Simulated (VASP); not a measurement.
A cell of Fe (bcc) near equilibrium:

```yaml
crystal:
  lattice:
    - [-1.42737, 1.42737, 1.42737]
    - [1.42737, -1.42737, 1.42737]
    - [1.42737, 1.42737, -1.42737]
  atoms:
    - { symbol: Fe, position: [0.00000, 0.00000, 0.00000], spin: 2.7 }
```

Calculation: r2SCAN meta-GGA, VASP's PBE PAW potentials (set 64) (plane waves; VASP).

| run | ΔE (meV/atom) | σxx | σyy | σzz | largest shear component, with its sign (GPa) | largest force (eV/Å) | moment (μB) |
|---|---|---|---|---|---|---|---|
| as it is | 0.0 | 0.59 | 0.59 | 0.59 | 0.00 | 0.000 | 2.59 |
| after one change | 1.5 | -2.05 | -2.41 | -2.41 | 0.00 | 0.000 | 2.64 |
Stress is in GPa, positive when the cell is compressed.

**Question.** What was changed between the two runs?
A. uniaxial strain of +1.0 % along z
B. biaxial strain of +1.0 % in the yz plane
C. biaxial strain of -2.0 % in the xy plane
D. isotropic strain of -4.0 %

**Answer.** B, biaxial strain of +1.0 % in the yz plane

The compound is Fe in the bcc structure. The spin order is the one that the start imposed; others were not tried in this run.
